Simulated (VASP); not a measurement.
**Mg2C: band edges, masses and strain**

Wanted: where the band edges of Mg2C lie, how heavy the carriers are and how strain moves the gap. The cell is generated by rule, not measured, and may not be a known phase.

Main program and level: VASP 6.6.1; PBE; plane waves and PAW (C, Mg), in the first sound run; inputs show where later runs differ.

The structure was built from a prototype and need not be the compound's stable phase.

### Step 1. Starting point

It takes space group Fm-3m (No. 225, cubic). Conventional cell: a = 5.187 Å, b = 5.187 Å, c = 5.187 Å, α = 90.00°, β = 90.00°, γ = 90.00°. Nearest to C lie 8 Mg at 2.25 Å. Nearest to Mg lie 4 C at 2.25 Å. Farther neighbours are not listed.

As a file:

```xyz
3
Lattice="0.0000 2.5937 2.5937 2.5937 0.0000 2.5937 2.5937 2.5937 0.0000" Properties=species:S:1:pos:R:3 pbc="T T T"
C     0.0000    0.0000    0.0000
Mg    1.2969    1.2969    1.2969
Mg    3.8906    3.8906    3.8906
```

### Step 2. Relaxation of the atoms

The cell is kept as given; the atoms are relaxed first, so that no residual force shifts the band edges.

Contents of INCAR:

```
SYSTEM = Mg2C
PREC = Accurate
ENCUT = 520
EDIFF = 1E-06
NELM = 100
ISMEAR = 0
SIGMA = 0.02
LREAL = .FALSE.
ALGO = Normal
GGA = PE
NBANDS = 10
LORBIT = 11
LWAVE = .FALSE.
LCHARG = .FALSE.
KPAR = 4
IBRION = 2
NSW = 40
ISIF = 2
EDIFFG = -0.005
```

Contents of POSCAR:

```
Mg2C
1.0
    0.0000000000      2.5937200000      2.5937200000
    2.5937200000      0.0000000000      2.5937200000
    2.5937200000      2.5937200000      0.0000000000
C Mg
1 2
Direct
    0.0000000000      0.0000000000      0.0000000000
    0.2500000000      0.2500000000      0.2500000000
    0.7500000000      0.7500000000      0.7500000000
```

Contents of KPOINTS:

```
Automatic mesh
0
Gamma
10 10 10
0 0 0
```

PAW data sets: C and Mg (PBE family, release 64).

The run is started by

```console
$ mpirun -np 4 vasp_std
```

The log of the run:

```text
[banner, memory and clock lines left out]
running    4 mpi-ranks, on    1 nodes
 distrk:  each k-point on    1 cores,    4 groups
 distr:  one band on    1 cores,    1 groups

 POSCAR found type information on POSCAR C Mg
 POSCAR found :  2 types and       3 ions
 LDA part: xc-table for (Slater+PW92), standard interpolation
 POSCAR, INCAR and KPOINTS ok, starting setup
 FFT: planning ... GRIDC
 FFT: planning ... GRID_SOFT
 FFT: planning ... GRID
 WAVECAR not read
 entering main loop
       N       E                     dE             d eps       ncg     rms          rms(c)
DAV:   1     0.841392357902E+01    0.84139E+01   -0.33144E+03   940   0.671E+02
DAV:   2    -0.125862090286E+02   -0.21000E+02   -0.19512E+02  1276   0.885E+01
DAV:   3    -0.137996632970E+02   -0.12135E+01   -0.12109E+01  1106   0.209E+01
DAV:   4    -0.138076794483E+02   -0.80162E-02   -0.80150E-02  1028   0.203E+00
DAV:   5    -0.138077211834E+02   -0.41735E-04   -0.41735E-04  1052   0.149E-01    0.747E+00
DAV:   6    -0.112298138381E+02    0.25779E+01   -0.14386E+01  1034   0.159E+01    0.217E+00
DAV:   7    -0.112097764837E+02    0.20037E-01   -0.15908E-01   988   0.284E+00    0.146E+00
DAV:   8    -0.111895302648E+02    0.20246E-01   -0.27539E-02   970   0.156E+00    0.466E-01
DAV:   9    -0.111886721418E+02    0.85812E-03   -0.88859E-04  1042   0.183E-01    0.308E-01
DAV:  10    -0.111884290904E+02    0.24305E-03   -0.15321E-03   992   0.212E-01    0.643E-02
DAV:  11    -0.111884115636E+02    0.17527E-04   -0.57608E-05   978   0.442E-02    0.150E-02
DAV:  12    -0.111884115458E+02    0.17789E-07   -0.28162E-06   950   0.119E-02
   1 F= -.11188412E+02 E0= -.11188412E+02  d E =-.111884E+02
 curvature:   0.00 expect dE= 0.000E+00 dE for cont linesearch  0.000E+00
 trial: gam= 0.00000 g(F)=  0.277E-47 g(S)=  0.000E+00 ort = 0.000E+00 (trialstep = 0.100E+01)
 search vector abs. value=  0.100E-09
 reached required accuracy - stopping structural energy minimisation
```

It took 5.8 s on 4 MPI ranks of AMD EPYC 7R43, shared host; peak memory 0.51 GiB.

Lines that name or quote the potential files are left out of all logs, and their timing lines are given in words.

OUTCAR, selected parts (step 2):

```text
ion  position               nearest neighbor table
   1  0.000  0.000  0.000-   3 2.25   3 2.25   3 2.25   2 2.25   3 2.25   2 2.25   2 2.25   2 2.25

  LATTYP: Found a face centered cubic cell.
 ALAT       =     5.1874400000

 Subroutine GETGRP returns: Found 48 space group operations
 (whereof 48 operations were pure point group operations)

The static configuration has the point symmetry O_h .

 Found     47 irreducible k-points:

   k-points           NKPTS =     47   k-points in BZ     NKDIM =     47   number of bands    NBANDS=     10

   dimension x,y,z NGX =    28 NGY =   28 NGZ =   28
   dimension x,y,z NGXF=    56 NGYF=   56 NGZF=   56

   ENCUT  =  520.0 eV  38.22 Ry    6.18 a.u.   6.82  6.82  6.82*2*pi/ulx,y,z

   NELECT =       8.0000    total number of electrons

 k-points in reciprocal lattice and weights: Automatic mesh
   0.00000000  0.00000000  0.00000000       0.001
   0.10000000  0.00000000  0.00000000       0.008
   0.20000000  0.00000000  0.00000000       0.008
   0.30000000  0.00000000  0.00000000       0.008
   0.40000000  0.00000000  0.00000000       0.008
   0.50000000  0.00000000  0.00000000       0.004
   0.10000000  0.10000000  0.00000000       0.006
   0.20000000  0.10000000  0.00000000       0.024
   0.30000000  0.10000000  0.00000000       0.024
[...]
-0.30000000  0.40000000  0.20000000       0.024
  -0.30000000  0.50000000  0.20000000       0.012

 average (electrostatic) potential at core
       1 -48.0428       2 -35.5205       3 -35.5205

 E-fermi :   4.7163

 k-point     1 :       0.0000    0.0000    0.0000
  band No.  band energies     occupation
      1      -6.6777      2.00000
      2       4.5503      2.00000
      3       4.5503      2.00000
      4       4.5503      2.00000
      5       6.9351      0.00000
      6      12.0485      0.00000
      7      12.0485      0.00000
      8      12.0485      0.00000
      9      14.8132      0.00000
    ...

 k-point     2 :       0.1000    0.0000    0.0000
  band No.  band energies     occupation
      1      -6.5562      2.00000
      2       3.7702      2.00000
      3       4.5052      2.00000
      4       4.5052      2.00000
      5       7.5419      0.00000
      6      11.9749      0.00000
      7      12.1754      0.00000
      8      12.1754      0.00000
      9      13.9973      0.00000
    ...

 k-point     3 :       0.2000    0.0000    0.0000
  band No.  band energies     occupation
      1      -6.2067      2.00000
      2       2.3882      2.00000
      3       4.3950      2.00000
      4       4.3950      2.00000
      5       8.3551      0.00000
      6      11.7968      0.00000
      7      12.0004      0.00000
      8      12.0004      0.00000
      9      13.8033      0.00000
    ...

  Total        4.1221369      4.1221369      4.1221369      0.0000000      0.0000000     -0.0000000
  in kB      189.2490575    189.2490575    189.2490575      0.0000000      0.0000000     -0.0000000
  external PRESSURE =     189.2490575 kB  Pullay stress =       0.0000000 kB

  energy-cutoff  :      520.00
  volume of cell :       34.90
      direct lattice vectors                 reciprocal lattice vectors
     0.000000000  2.593720000  2.593720000    -0.192773314  0.192773314  0.192773314
     2.593720000  0.000000000  2.593720000     0.192773314 -0.192773314  0.192773314
     2.593720000  2.593720000  0.000000000     0.192773314  0.192773314 -0.192773314

 POSITION                                       TOTAL-FORCE (eV/Angst)
 -----------------------------------------------------------------------------------
      0.00000      0.00000      0.00000        -0.000000     -0.000000     -0.000000
      1.29686      1.29686      1.29686         0.000000      0.000000     -0.000000
      3.89058      3.89058      3.89058         0.000000     -0.000000      0.000000
 -----------------------------------------------------------------------------------
    total drift:                               -0.000000     -0.000000      0.000000

  FREE ENERGIE OF THE ION-ELECTRON SYSTEM (eV)
  ---------------------------------------------------
  free  energy   TOTEN  =       -11.1884115458 eV

  energy  without entropy=      -11.1884115458  energy(sigma->0) =      -11.18841155

 reached required accuracy - stopping structural energy minimisation

 total charge
# of ion       s       p       d       tot
------------------------------------------
    1        0.835   1.532   0.000   2.367
    2        0.210   0.225   0.062   0.497
    3        0.210   0.225   0.062   0.497
--------------------------------------------------
tot          1.255   1.981   0.125   3.360

[... 3 further parts left out ...]
```

CONTCAR:

```
Mg2C
   1.00000000000000
     0.0000000000000000    2.5937199999999998    2.5937199999999998
     2.5937199999999998    0.0000000000000000    2.5937199999999998
     2.5937199999999998    2.5937199999999998    0.0000000000000000
  C               Mg
     1     2
Direct
     0.0000000000000000    0.0000000000000000    0.0000000000000000
     0.2500000000000000    0.2500000000000000    0.2500000000000000
     0.7500000000000000    0.7500000000000000    0.7500000000000000
```

The gap is read on the k-mesh alone, so it is an upper bound where the band edges lie off the mesh. The run keeps the 48 symmetry operations of its start, so it cannot find a distortion of lower symmetry.

The forces vanish from the start, and no atom moves.

This step gave:

* SCF cycles: 12
* electrons: 8
* bands: 10
* irreducible k-points: 47
* symmetry operations: 48
* free energy (TOTEN): -11.19 eV
* Fermi energy: 4.716 eV
* pressure: 18.92 GPa
* metallic: no
* valence top at k: -0.1, 0.1, 0
* conduction bottom at k: 0.5, 0.5, 0
* least direct gap at k: 0.5, 0.5, 0
* gap on the k-mesh: 0.7358 eV
* least direct gap on the k-mesh: 2.313 eV

### Step 3. Bands on a dense mesh

A dense even mesh and a path are solved together, since either alone can miss a band edge.

Edit INCAR of step 2 so:

```diff
@@ -10,3 +10,3 @@
 GGA = PE
-NBANDS = 10
+NBANDS = 17
 LORBIT = 11
@@ -15,5 +15,2 @@
 KPAR = 4
-IBRION = 2
-NSW = 40
 ISIF = 2
-EDIFFG = -0.005
```

POSCAR is that of step 2.

Contents of KPOINTS:

```
Automatic mesh
0
Gamma
14 14 14
0 0 0
```

Contents of KPOINTS_OPT:

```
Line mode
24
Line-mode
Reciprocal
  0.00000000   0.00000000   0.00000000 GAMMA
  0.50000000   0.00000000   0.50000000 X

  0.50000000   0.00000000   0.50000000 X
  0.50000000   0.25000000   0.75000000 W

  0.50000000   0.25000000   0.75000000 W
  0.37500000   0.37500000   0.75000000 K

  0.37500000   0.37500000   0.75000000 K
  0.00000000   0.00000000   0.00000000 GAMMA

  0.00000000   0.00000000   0.00000000 GAMMA
  0.50000000   0.50000000   0.50000000 L

  0.50000000   0.50000000   0.50000000 L
  0.62500000   0.25000000   0.62500000 U

  0.62500000   0.25000000   0.62500000 U
  0.50000000   0.25000000   0.75000000 W

  0.50000000   0.25000000   0.75000000 W
  0.50000000   0.50000000   0.50000000 L

  0.50000000   0.50000000   0.50000000 L
  0.37500000   0.37500000   0.75000000 K

  0.62500000   0.25000000   0.62500000 U
  0.50000000   0.00000000   0.50000000 X
```

The run is started by

```console
$ mpirun -np 4 vasp_std
```

The log of the run:

```text
[... set-up lines as in an earlier step ...]
 entering main loop
       N       E                     dE             d eps       ncg     rms          rms(c)
DAV:   1     0.752971468704E+01    0.75297E+01   -0.30954E+03  3536   0.394E+02
DAV:   2    -0.129380042571E+02   -0.20468E+02   -0.19247E+02  4727   0.747E+01
DAV:   3    -0.138045798675E+02   -0.86658E+00   -0.86370E+00  4447   0.122E+01
DAV:   4    -0.138077050592E+02   -0.31252E-02   -0.31250E-02  4543   0.913E-01
DAV:   5    -0.138077210535E+02   -0.15994E-04   -0.15994E-04  4538   0.633E-02    0.747E+00
DAV:   6    -0.112114384655E+02    0.25963E+01   -0.11104E+01  4345   0.934E+00    0.198E+00
DAV:   7    -0.112117878532E+02   -0.34939E-03   -0.33875E-01  4079   0.250E+00    0.156E+00
DAV:   8    -0.111985686091E+02    0.13219E-01   -0.70959E-02  3868   0.133E+00    0.104E+00
DAV:   9    -0.111892691281E+02    0.92995E-02   -0.14046E-02  4107   0.469E-01    0.400E-01
DAV:  10    -0.111885094321E+02    0.75970E-03   -0.21761E-03  4424   0.189E-01    0.376E-02
DAV:  11    -0.111885053877E+02    0.40444E-05   -0.33869E-05  4385   0.265E-02    0.104E-02
DAV:  12    -0.111885038014E+02    0.15862E-05   -0.41811E-06  4703   0.807E-03    0.333E-03
DAV:  13    -0.111885035388E+02    0.26264E-06   -0.10483E-07  2124   0.143E-03
   1 F= -.11188504E+02 E0= -.11188504E+02  d E =-.371258E-38
 Start KPOINTS_OPT (optional k-point list driver)
k-point batch [1-104\240]
       N       E                     dE             ncg
DAV:   1     0.248896039556E+04   -0.21180E+05     3536
DAV:   2     0.639693510554E+03   -0.18493E+04     4675
DAV:   3     0.560261923067E+03   -0.79432E+02     4391
DAV:   4     0.559967480416E+03   -0.29444E+00     4714
DAV:   5     0.559965747371E+03   -0.17330E-02     4461
DAV:   6     0.559965731242E+03   -0.16129E-04     4637
DAV:   7     0.559965731083E+03   -0.15900E-06     3759
[...]
k-point batch [209-240\240]
       N       E                     dE             ncg
DAV:   1     0.224392718737E+05   -0.95594E+04     1088
DAV:   2     0.218648809671E+05   -0.57439E+03     1515
DAV:   3     0.218450895617E+05   -0.19791E+02     1389
DAV:   4     0.218450088093E+05   -0.80752E-01     1375
DAV:   5     0.218450082454E+05   -0.56383E-03     1414
DAV:   6     0.218450082394E+05   -0.60378E-05     1326
DAV:   7     0.218450082393E+05   -0.75142E-07     1174
```

Elapsed: 35 s, on 4 MPI ranks; peak memory 0.78 GiB; 2.3 min of CPU time.

From OUTCAR (step 3):

```text
The static configuration has the point symmetry O_h .

 Found    104 irreducible k-points:

   k-points           NKPTS =    104   k-points in BZ     NKDIM =    104   number of bands    NBANDS=     17

   NELECT =       8.0000    total number of electrons

 E-fermi :   4.7344

 k-point     1 :       0.0000    0.0000    0.0000
  band No.  band energies     occupation
      1      -6.6779      2.00000
      2       4.5499      2.00000
      3       4.5499      2.00000
      4       4.5499      2.00000
      5       6.9350      0.00000
      6      12.0485      0.00000
      7      12.0485      0.00000
      8      12.0485      0.00000
      9      14.8132      0.00000
    ...

 k-point     2 :       0.0714    0.0000    0.0000
  band No.  band energies     occupation
      1      -6.6157      2.00000
      2       4.1068      2.00000
      3       4.5263      2.00000
      4       4.5263      2.00000
      5       7.2912      0.00000
      6      12.0092      0.00000
      7      12.1237      0.00000
      8      12.1237      0.00000
      9      14.2724      0.00000
    ...

  Total        4.1236574      4.1236574      4.1236574     -0.0000000      0.0000000     -0.0000000
  in kB      189.3188664    189.3188664    189.3188664     -0.0000000      0.0000000     -0.0000000
  external PRESSURE =     189.3188664 kB  Pullay stress =       0.0000000 kB

 POSITION                                       TOTAL-FORCE (eV/Angst)
 -----------------------------------------------------------------------------------
      0.00000      0.00000      0.00000        -0.000000     -0.000000      0.000000
      1.29686      1.29686      1.29686         0.000000      0.000000      0.000000
      3.89058      3.89058      3.89058        -0.000000      0.000000     -0.000000
 -----------------------------------------------------------------------------------
    total drift:                               -0.000000     -0.000000      0.000000

  FREE ENERGIE OF THE ION-ELECTRON SYSTEM (eV)
  ---------------------------------------------------
  free  energy   TOTEN  =       -11.1885035388 eV

  energy  without entropy=      -11.1885035388  energy(sigma->0) =      -11.18850354

[... 7 parts as in an earlier step ...]

[... 6 further parts left out ...]
```

This step gave:

```
SCF cycles                        : 13
bands                             : 17
irreducible k-points              : 104
Fermi energy                      : 4.734 eV
pressure                          : 18.93 GPa
least gap on mesh and path        : 0.7323 eV
least direct gap on mesh and path : 2.313 eV
valence top at k                  : -0.07143, 0.07143, 0
```

The electronic bands at the labelled points (eV, zero at the valence-band top; v1 is the highest filled band, c1 the lowest empty one):

```
          point      v4     v3     v2     v1    c1    c2     c3     c4
              Γ  -11.23  -0.01  -0.01  -0.01  2.38  7.49   7.49   7.49
0.48 of the way  -10.36  -2.38  -0.86  -0.86  3.33  6.10   7.29   8.91
              X   -8.85  -4.25  -1.58  -1.58  0.73  4.92  10.37  10.46
0.52 of the way   -8.82  -3.95  -2.24  -2.20  2.06  5.98   8.70   9.73
              W   -8.80  -3.19  -3.19  -2.62  3.38  7.07   7.98   7.98
0.52 of the way   -8.84  -3.58  -3.24  -1.83  2.85  6.79   7.99   9.03
              K   -8.87  -3.70  -3.34  -1.23  2.31  6.57   8.94   9.45
0.48 of the way  -10.11  -3.22  -1.52  -0.19  4.92  5.81   7.16   7.50
              Γ  -11.23  -0.01  -0.01  -0.01  2.38  7.49   7.49   7.49
0.48 of the way  -10.58  -2.72  -0.21  -0.21  4.02  7.14   7.19   7.19
              L   -9.43  -5.08  -0.41  -0.41  4.49  6.14   6.14   6.43
0.48 of the way   -9.22  -4.69  -1.72  -0.73  3.91  5.91   7.09   8.20
              U   -8.87  -3.70  -3.34  -1.23  2.31  6.57   8.94   9.45
0.48 of the way   -8.84  -3.58  -3.24  -1.83  2.85  6.79   7.99   9.03
              W   -8.80  -3.19  -3.19  -2.62  3.38  7.07   7.98   7.98
0.52 of the way   -9.16  -4.56  -1.92  -1.00  3.97  5.70   7.70   8.21
              L   -9.43  -5.08  -0.41  -0.41  4.49  6.14   6.14   6.43
0.48 of the way   -9.22  -4.69  -1.72  -0.73  3.91  5.91   7.09   8.20
              K   -8.87  -3.70  -3.34  -1.23  2.31  6.57   8.94   9.45
      jump to U   -8.87  -3.70  -3.34  -1.23  2.31  6.57   8.94   9.45
0.48 of the way   -8.84  -4.10  -2.35  -1.48  1.39  5.49   9.94  10.03
              X   -8.85  -4.25  -1.58  -1.58  0.73  4.92  10.37  10.46
```

Of the projections kept (C, Mg), the largest for each band there; the rest of the weight can lie on other orbitals:

```
point      v4       v3      v2      v1       c1       c2       c3       c4
    Γ  C 0.69   C 0.85  C 0.85  C 0.85   C 0.74  Mg 1.00  Mg 1.00  Mg 1.00
    X  C 0.88  Mg 0.53  C 0.70  C 0.70  Mg 0.75  Mg 1.00   C 0.76   C 0.56
    W  C 0.88   C 0.53  C 0.53  C 0.57   C 0.73  Mg 0.73  Mg 0.61  Mg 0.61
    K  C 0.88  Mg 0.51  C 0.52  C 0.72  Mg 0.61  Mg 0.65  Mg 0.55   C 0.66
    Γ  C 0.69   C 0.85  C 0.85  C 0.85   C 0.74  Mg 1.00  Mg 1.00  Mg 1.00
    L  C 0.83  Mg 0.56  C 0.80  C 0.80  Mg 0.64  Mg 1.00  Mg 1.00   C 0.81
```

The electronic bands as a text plot (rows in eV, shown from -8.0 to 6.4 only):

```
    6.1 |    +             ++ +         +++ +       +  +++ +  +
    5.5 |     ++   +         +            ++         +++ ++    +
    4.9 |       +++          +             +           + +      +
    4.3 |                   + +       +++++           + + +
    3.7 |  ++              +   +     +      +       ++     +
    3.1 | +  +       +++  +     +   +        +   +++        +
    2.5 |+          +   ++       +++          +++            +
    1.9 |     +                                               +
    1.3 |      +   +                                           +
    0.7 |       +++                                             +
    0.1 |**                   ********
   -0.5 | ***              *** *** *  *******         *****
   -1.1 |  * ***        ***   * *   *      * ***     **   *****
   -1.7 |   *   ****   *     * *            *   *   **         **
   -2.3 |          ** *     *        *       *   * **      *   *
   -2.9 |    *       **    *  *       *       *  ***        * *
   -3.5 |     **    ******* **                 *****         *
   -4.1 |       ****      **           *     **     *       * ***
   -4.7 |                               *  **        **   **
   -5.3 |                                **            ***
   -5.9 |
   -6.5 |
   -7.1 |
   -7.7 |
         Γ       X    W  K        Γ      L     U  W     L   K|U X
```

At this level the gap is 0.73 eV. At 18.9 GPa the cell is away from the equilibrium volume of this level: left free, it would expand.

(Part 1 of 7 ends here.)

[Lines on the potential files, build, host, timing and source positions are cut from VASP's logs without a mark.]

[Logs are printed without paths, hosts, clocks, repeated set-up lines and the standing remarks that a program may print on its own settings, such as how far it seeks lower states.]

[Hosts, paths, dates, database ids (printed as entryN), source tags and the programs' standing remarks are cut or masked in the printed files.]

[In band tables of VASP the shares of atoms and orbitals are scaled to a sum of 1 inside the atoms' spheres.]
